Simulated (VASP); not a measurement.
Level of theory: modified Becke-Johnson potential (mBJ), VASP's PBE PAW potentials (set 64) (plane waves; VASP).

A VASP calculation is set up with these files.

KPOINTS_OPT:
```
k-points along high-symmetry lines
15
Line-mode
Reciprocal
  0.000000   0.000000   0.000000 ! GAMMA
  0.500000   0.500000   0.000000 ! S

  0.000000   0.000000   0.000000 ! GAMMA
  0.000000   0.000000   0.500000 ! Z

  0.000000   0.000000   0.000000 ! GAMMA
  0.500000   0.000000   0.000000 ! X

  0.000000   0.000000   0.000000 ! GAMMA
  0.000000   0.500000   0.000000 ! Y

  0.000000   0.000000   0.000000 ! GAMMA
  0.500000   0.000000   0.500000 ! U

  0.000000   0.000000   0.000000 ! GAMMA
  0.000000   0.500000   0.500000 ! T

  0.500000   0.500000   0.000000 ! S
  0.500000   0.500000   0.500000 ! R

  0.000000   0.000000   0.500000 ! Z
  0.500000   0.500000   0.500000 ! R
```

KPOINTS:
```
kpoints
0
G
 5 5 4
0 0 0
```

POSCAR:
```
Sn
1
    4.7440105803     0.0000000000     0.0000000000
    0.0000000000     4.6970401786     0.0000000000
    0.0000000000     0.0000000000     6.3499072591
Sn
4
Direct
  0.0000000000   0.0000000000   0.0008756549
  0.5000000000   0.0000000000   0.2491243451
  0.5000000000   0.5000000000   0.5008756549
  0.0000000000   0.5000000000   0.7491243451
```

INCAR:
```
# general
SYSTEM  = Sn
PREC    = Accurate
ENCUT   = 400
LREAL   = .FALSE.
LASPH   = .TRUE.

# electronic loop
EDIFF   = 1E-6
NELM    = 200
ALGO    = Normal
LMAXMIX = 4
LMIXTAU = .TRUE.

# smearing
ISMEAR  = 0
SIGMA   = 0.05

# functional
METAGGA = MBJ

# ions
ISIF    = 0

# output
LWAVE   = .FALSE.
LCHARG  = .FALSE.
LORBIT  = 11
```

POTCAR, in this order: Sn_d (PBE.64 set). Program: vasp_std. Read from the step before: WAVECAR.

What VASP printed:

**OUTCAR**
```
 ion  position               nearest neighbor table
   1  0.000  0.000  0.001-   4 2.84   4 2.84   2 2.85   2 2.85
   2  0.500  0.000  0.249-   3 2.84   3 2.84   1 2.85   1 2.85
   3  0.500  0.500  0.501-   2 2.84   2 2.84   4 2.85   4 2.85
   4  0.000  0.500  0.749-   1 2.84   1 2.84   3 2.85   3 2.85
  LATTYP: Found a simple orthorhombic cell.
 ALAT       =     4.6970401786
 B/A-ratio  =     1.0100000000
 C/A-ratio  =     1.3518954528
 Subroutine PRICEL returns following result:
  LATTYP: Found a body centered orthorhombic cell.
 ALAT       =     4.6970401786
 B/A-ratio  =     1.0100000000
 C/A-ratio  =     1.3518954528
 Subroutine GETGRP returns: Found  8 space group operations
The static configuration has the point symmetry C_2v.
 The point group associated with its full space group is D_2h.
The dynamic configuration has the point symmetry C_2v.
 Subroutine INISYM returns: Found  8 space group operations
 Subroutine IBZKPT returns following result:
 Found     27 irreducible k-points:

 Following reciprocal coordinates:
            Coordinates               Weight
  0.000000  0.000000  0.000000      1.000000
...
```

File OSZICAR:
```
       N       E                     dE             d eps       ncg     rms          rms(c)
DAV:   1     0.117540334398E+04    0.11754E+04   -0.25778E+00  2403   0.142E+01    0.134E+00
DAV:   2     0.117522193750E+04   -0.18141E+00   -0.14993E+00  1782   0.842E+00    0.190E+00
DAV:   3     0.117528446994E+04    0.62532E-01   -0.10005E-01  2908   0.157E+00    0.192E+00
DAV:   4     0.117517060731E+04   -0.11386E+00   -0.14139E-02  2105   0.102E+00    0.212E+00
DAV:   5     0.117609081286E+04    0.92021E+00   -0.75721E-02  2376   0.285E+00    0.564E-01
DAV:   6     0.117645753139E+04    0.36672E+00   -0.86375E-02  1814   0.267E+00    0.356E-01
DAV:   7     0.117650638791E+04    0.48857E-01   -0.83951E-03  2153   0.480E-01    0.451E-01
DAV:   8     0.117656664530E+04    0.60257E-01   -0.33975E-03  2015   0.552E-01    0.501E-01
DAV:   9     0.117645692057E+04   -0.10972E+00   -0.21297E-02  2199   0.149E+00    0.192E-01
DAV:  10     0.117658181328E+04    0.12489E+00   -0.52585E-03  1967   0.732E-01    0.265E-01
DAV:  11     0.117655918734E+04   -0.22626E-01   -0.18650E-03  2439   0.545E-01    0.167E-01
DAV:  12     0.117654449193E+04   -0.14695E-01   -0.73398E-04  1820   0.210E-01    0.140E-01
DAV:  13     0.117655890677E+04    0.14415E-01   -0.50116E-04  2048   0.163E-01    0.107E-01
DAV:  14     0.117653074650E+04   -0.28160E-01   -0.25316E-03  2462   0.570E-01    0.175E-02
DAV:  15     0.117654209718E+04    0.11351E-01   -0.12806E-04  1884   0.879E-02    0.144E-02
DAV:  16     0.117653672793E+04   -0.53692E-02   -0.37278E-05  2077   0.638E-02    0.780E-03
DAV:  17     0.117653482953E+04   -0.18984E-02   -0.10804E-05  1416   0.217E-02    0.459E-03
DAV:  18     0.117653398774E+04   -0.84178E-03   -0.71697E-06  1549   0.178E-02    0.469E-03
DAV:  19     0.117653321843E+04   -0.76932E-03   -0.92298E-07  1045   0.698E-03    0.360E-03
DAV:  20     0.117653263379E+04   -0.58464E-03   -0.58482E-07   961   0.587E-03    0.246E-03
DAV:  21     0.117653144779E+04   -0.11860E-02   -0.57711E-07   941   0.606E-03    0.462E-04
DAV:  22     0.117653121781E+04   -0.22998E-03   -0.34066E-07   957   0.381E-03    0.248E-04
DAV:  23     0.117653124370E+04    0.25888E-04   -0.11736E-07   948   0.233E-03    0.374E-04
DAV:  24     0.117653123483E+04   -0.88740E-05   -0.62412E-08   952   0.138E-03    0.361E-04
DAV:  25     0.117653115311E+04   -0.81719E-04   -0.39597E-08   934   0.156E-03    0.209E-04
DAV:  26     0.117653115126E+04   -0.18441E-05   -0.21625E-08   948   0.761E-04    0.245E-04
DAV:  27     0.117653120009E+04    0.48824E-04   -0.14943E-08   948   0.715E-04    0.348E-04
DAV:  28     0.117653107522E+04   -0.12486E-03   -0.10608E-08   948   0.481E-04    0.225E-04
DAV:  29     0.117653105901E+04   -0.16217E-04   -0.74411E-09   948   0.407E-04    0.213E-04
DAV:  30     0.117653112000E+04    0.60991E-04   -0.43435E-09   948   0.311E-04    0.263E-04
DAV:  31     0.117653112705E+04    0.70527E-05   -0.27830E-09   948   0.303E-04    0.282E-04
DAV:  32     0.117653112876E+04    0.17117E-05   -0.15685E-09   948   0.197E-04    0.289E-04
DAV:  33     0.117653112916E+04    0.39340E-06   -0.93923E-10   948   0.141E-04
   1 F= 0.11765311E+04 E0= 0.11765311E+04  d E =-.863391E-07
       N       E                     dE             ncg
       N       E                     dE             ncg
       N       E                     dE             ncg
       N       E                     dE             ncg
       N       E                     dE             ncg
```

OUTCAR:
```
------------------------ aborting loop because EDIFF is reached ----------------------------------------
  volume of cell :      141.49
      direct lattice vectors                 reciprocal lattice vectors
     4.744010580  0.000000000  0.000000000     0.210792110  0.000000000  0.000000000
     0.000000000  4.697040179  0.000000000     0.000000000  0.212900031  0.000000000
     0.000000000  0.000000000  6.349907259     0.000000000  0.000000000  0.157482615
 POSITION                                       TOTAL-FORCE (eV/Angst)
 -----------------------------------------------------------------------------------
      0.00000      0.00000      0.00556         0.000000     -0.000000     -0.043741
      2.37201      0.00000      1.58192         0.000000     -0.000000      0.043741
      2.37201      2.34852      3.18051         0.000000     -0.000000     -0.043741
      0.00000      2.34852      4.75687        -0.000000      0.000000      0.043741
 -----------------------------------------------------------------------------------
    total drift:                                0.000000      0.000000      0.000000
  FREE ENERGIE OF THE ION-ELECTRON SYSTEM (eV)
  ---------------------------------------------------
  free  energy   TOTEN  =      1176.5311291556 eV

  energy  without entropy=     1176.5311292419  energy(sigma->0) =     1176.53112920

     CMBJ =    1.0000

     CMBJA=   -0.0120

     CMBJB=    1.0230

     CMBJE=    0.5000

    CMBJ =    1.1944

 total charge

# of ion       s       p       d       tot
------------------------------------------
    1        1.034   1.215   9.964  12.213
    2        1.034   1.215   9.964  12.213
    3        1.034   1.215   9.964  12.213
    4        1.034   1.215   9.964  12.213
--------------------------------------------------
tot          4.136   4.861  39.857  48.854
```
(Selected blocks of OUTCAR.)

**OUTCAR**
```
 val. band max:        5.2283597790   @ k =   0.0000   0.0000   0.0000

 cond. band min:       5.5247527069   @ k =   0.0000   0.0000   0.0000


 Fermi energy:         5.3765576380

 k-point     1 :       0.0000    0.0000    0.0000
  band No.  band energies     occupation
      1     -16.8779      2.00000
      2     -16.8703      2.00000
      3     -16.8475      2.00000
      4     -16.8396      2.00000
      5     -16.8286      2.00000
      6     -16.7580      2.00000
      7     -16.7508      2.00000
      8     -16.7372      2.00000
      9     -16.7359      2.00000
     10     -16.6071      2.00000
     11     -16.6065      2.00000
     12     -16.5788      2.00000
     13     -16.5703      2.00000
     14     -16.5260      2.00000
     15     -16.5160      2.00000
     16     -16.4978      2.00000
     17     -16.4892      2.00000
     18     -16.4670      2.00000
     19     -16.4637      2.00000
     20     -16.4575      2.00000
     21      -5.0103      2.00000
     22      -1.9352      2.00000
     23      -1.8998      2.00000
     24       2.7283      2.00000
     25       2.8163      2.00000
     26       4.7657      2.00000
     27       5.1571      2.00000
     28       5.2284      1.99997
     29       5.5248      0.00003
     30       6.2097      0.00000
     31       6.3358      0.00000
     32       7.4199      0.00000
     33       7.5786      0.00000

 k-point     2 :       0.2000    0.0000    0.0000
  band No.  band energies     occupation
      1     -16.8914      2.00000
      2     -16.8779      2.00000
      3     -16.8586      2.00000
      4     -16.8515      2.00000
      5     -16.8288      2.00000
      6     -16.7411      2.00000
      7     -16.7385      2.00000
      8     -16.7292      2.00000
      9     -16.6842      2.00000
     10     -16.6302      2.00000
     11     -16.6176      2.00000
     12     -16.6013      2.00000
     13     -16.5707      2.00000
     14     -16.5461      2.00000
     15     -16.5319      2.00000
...
```

mBJ is a potential without an energy functional, so only the levels count. The band edges printed above are those of the 5×5×4 mesh alone and do not mark a true gap: with the k-points along the high-symmetry lines included, the gap is zero. Unless said otherwise, spin-orbit coupling is left out, though it shifts the bands of the heavy elements here.

The compound is Sn in the diamond structure, grey tin, stable below 13 °C. This cell is a (001) film held at an in-plane strain of +1 % and +0 %, counted from an edge of 4.697 Å. That edge is itself longer than the 4.588 Å of the cubic crystal, so the film is stretched along both in-plane axes, and c is 6.350 Å against the cubic 6.489 Å.
